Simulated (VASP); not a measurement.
Input:

```xyz
1
Lattice="0.0000 2.0833 2.0833 2.0833 0.0000 2.0833 2.0833 2.0833 0.0000" Properties=species:S:1:pos:R:3 pbc="T T T"
Ca     0.0000     0.0000     0.0000
```

Level of theory: PBEsol GGA, VASP's PBE PAW potentials (set 64) (plane waves; VASP 6.6.1). Numerical set-up: 500 eV cut-off, 15×15×15 Γ-centred mesh, first-order Methfessel-Paxton smearing of 0.10 eV, potentials Ca_sv.

**Question.** The ions, cell shape and volume at an external pressure of 45.0 GPa are relaxed. Predict the relaxed structure.

**Answer.** 
```xyz
1
Lattice="0.0000 2.0777 2.0777 2.0777 0.0000 2.0777 2.0777 2.0777 0.0000" Properties=species:S:1:pos:R:3 pbc="T T T"
Ca     0.0000     0.0000     0.0000
```
Space group Fm-3m (225), at a tolerance of 0.03 Å.

The compound is Ca in the fcc structure. This run relaxes it under an external pressure of 45 GPa, from a cell already compressed to about 44.2 GPa. The cell is hypothetical at this pressure: on compression, real calcium leaves fcc for bcc and then simple cubic. Symmetry was kept, so distortions that lower it aren't found.
